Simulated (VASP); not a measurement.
```
CELL_PARAMETERS angstrom
      1.60046    -2.77208     0.00000
      1.60046     2.77208     0.00000
      0.00000     0.00000     5.05871
ATOMIC_POSITIONS crystal
  Hf 0.33333 0.66667 0.26977
  Hf 0.66667 0.33333 0.75000
```

These are PBE GGA, VASP's PBE PAW potentials (set 64) (plane waves; VASP) values and carry that method's errors. Numerical set-up: 480 eV cut-off, 12×12×8 Γ-centred mesh, first-order Methfessel-Paxton smearing of 0.10 eV, potentials Hf_pv.

Question: Which forces act on the atoms, in eV/Å?

Answer: 
```
atom     Fx     Fy      Fz
----  -----  -----  ------
Hf1   0.000  0.000  -0.397
Hf2   0.000  0.000   0.397
```

Question: Give the stress tensor in GPa (positive for a compressed cell).

Answer: 
```
0.24  0.00  0.00
0.00  0.24  0.00
0.00  0.00  0.85
```
The pressure is its mean diagonal, 0.44 GPa.

The compound is Hf in the hcp structure. This cell was strained or had an atom moved on purpose.
